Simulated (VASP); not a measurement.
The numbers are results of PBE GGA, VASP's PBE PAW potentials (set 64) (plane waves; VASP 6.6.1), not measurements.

A VASP calculation is set up with these files.

### KPOINTS
```
kpoints
0
Gamma
  12 12 6
0 0 0
```

File POSCAR:
```
SnS2
1
    1.8510588153    -3.2061282031    -0.0000000000
    1.8510588153     3.2061282031     0.0000000000
   -0.0000000000    -0.0000000000     6.5573833090
Sn S
1 2
Direct
  1.0000000000   1.0000000000   0.0000000000
  0.3333330000   0.6666670000   0.2252964818
  0.6666670000   0.3333330000   0.7747035182
```

INCAR:
```
! general
SYSTEM  = SnS2
PREC    = Accurate
ENCUT   = 400
LREAL   = F
LASPH   = T
NBANDS  = 51

! electronic loop
EDIFF   = 1E-7
NELM    = 100
ALGO    = Normal
LMAXMIX = 4

! smearing
ISMEAR  = 0
SIGMA   = 0.01

! functional
GGA     = PE

! output
LWAVE   = F
LCHARG  = F
NEDOS   = 1001

! other
LOPTICS = T
CSHIFT  = 0.1
```

POTCAR, in this order: Sn_d S (PBE.64 set). Program: vasp_std.

Output of the run:

### OSZICAR
```
       N       E                     dE             d eps       ncg     rms          rms(c)
DAV:   1     0.216795800859E+03    0.21680E+03   -0.76423E+03 12593   0.488E+02
DAV:   2     0.178881510690E+02   -0.19891E+03   -0.17811E+03 11555   0.225E+02
DAV:   3    -0.126321829946E+02   -0.30520E+02   -0.29940E+02 11955   0.560E+01
DAV:   4    -0.137195655290E+02   -0.10874E+01   -0.10860E+01 12194   0.113E+01
DAV:   5    -0.137356407388E+02   -0.16075E-01   -0.16073E-01 13168   0.139E+00    0.815E+00
DAV:   6    -0.132448395727E+02    0.49080E+00   -0.44468E-01 15247   0.409E+00    0.570E+00
DAV:   7    -0.132201464623E+02    0.24693E-01   -0.14525E-01 13925   0.121E+00    0.211E+00
DAV:   8    -0.132204107655E+02   -0.26430E-03   -0.17097E-02 14038   0.591E-01    0.459E-01
DAV:   9    -0.132206626769E+02   -0.25191E-03   -0.14353E-03 12037   0.134E-01    0.149E-01
DAV:  10    -0.132206627122E+02   -0.35227E-07   -0.15800E-04 12630   0.426E-02    0.636E-02
DAV:  11    -0.132207169274E+02   -0.54215E-04   -0.46765E-05 11253   0.204E-02    0.128E-02
DAV:  12    -0.132207182791E+02   -0.13516E-05   -0.21012E-06 12710   0.512E-03    0.114E-02
DAV:  13    -0.132207200513E+02   -0.17722E-05   -0.18021E-06 11210   0.477E-03    0.323E-03
DAV:  14    -0.132207200457E+02    0.55488E-08   -0.58690E-08 11950   0.106E-03
   1 F= -.13220720E+02 E0= -.13220720E+02  d E =-.270230E-30
 imaginary and real dielectric function
```

**OUTCAR**
```
------------------------ aborting loop because EDIFF is reached ----------------------------------------
  FORCE on cell =-STRESS in cart. coord.  units (eV):
  Direction    XX          YY          ZZ          XY          YZ          ZX
  --------------------------------------------------------------------------------------
  Total       -0.0075689     -0.0075689      0.0659012     -0.0000000      0.0000000      0.0000000
  in kB       -0.1558045     -0.1558045      1.3565692     -0.0000000      0.0000000      0.0000000
  external PRESSURE =       0.3483201 kB  Pullay stress =       0.0000000 kB
  volume of cell :       77.83
      direct lattice vectors                 reciprocal lattice vectors
     1.851058815 -3.206128203  0.000000000     0.270115674 -0.155951343  0.000000000
     1.851058815  3.206128203  0.000000000     0.270115674  0.155951343  0.000000000
     0.000000000  0.000000000  6.557383309     0.000000000  0.000000000  0.152499854
  FREE ENERGIE OF THE ION-ELECTRON SYSTEM (eV)
  ---------------------------------------------------
  free  energy   TOTEN  =       -13.2207200457 eV

  energy  without entropy=      -13.2207200457  energy(sigma->0) =      -13.22072005

 plasma frequency squared (from intraband transitions) (eV^2)
  --------------------------------------------------------------------------------------
       0.000      -0.000       0.000
       0.000       0.000       0.000
       0.000       0.000       0.000

 plasma frequency squared (from interband transitions, int dw w eps(2)(w)) (eV^2)
  --------------------------------------------------------------------------------------
     315.031       0.000      -0.000       0.000       0.000       0.000
      -0.000      -0.000     315.031       0.000       0.000       0.000
       0.000      -0.000       0.000      -0.000     313.914       0.000
```
(Selected blocks of OUTCAR.)

The dielectric response may not be converged in the k-mesh; for small gaps it tends to come out too large. Without a dispersion term in the relaxation, distances and binding between the weakly bound layers, chains or molecules are unreliable, and so is what depends on them.

The compound is SnS2 in the 1T layered structure. It was relaxed first, which changed the volume by +14 %.
